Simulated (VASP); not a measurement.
Data:

```
Al
1.0
    4.12356     0.00000     0.00000
   -2.06178     3.57111     0.00000
    0.00000     0.00000    16.00000
Al
2
Direct
  0.00000   0.00000   0.50000
  0.66667   0.33333   0.50000
```

Level of theory: PBEsol GGA, VASP's PBE PAW potentials (set 64) (plane waves; VASP 6.6.1). Run with 400 eV cut-off, 9×9×1 Γ-centred mesh, first-order Methfessel-Paxton smearing of 0.10 eV, potentials Al.

The cell holds a wide vacuum, so values per volume refer to the whole cell.

Q: The ions and cell shape at fixed volume are relaxed. Predict the relaxed structure.

A: 
```
Al
1.0
    4.42201     0.00000     0.00000
   -2.21101     3.82958     0.00000
    0.00000     0.00000    13.91311
Al
2
Cartesian
  4.42201   0.00000   6.95655
  2.21101   1.27652   6.95655
```

Q: How much energy does the relaxation gain?

A: The energy (σ→0) changes by -152.0 meV/atom, in 4 ionic steps.

The cell is a hypothetical flat honeycomb sheet of Al with vacuum. Symmetry keeps it flat, so buckling was not tested. The sheet widens in its plane, and the vacuum shrinks only because the cell volume is held fixed.
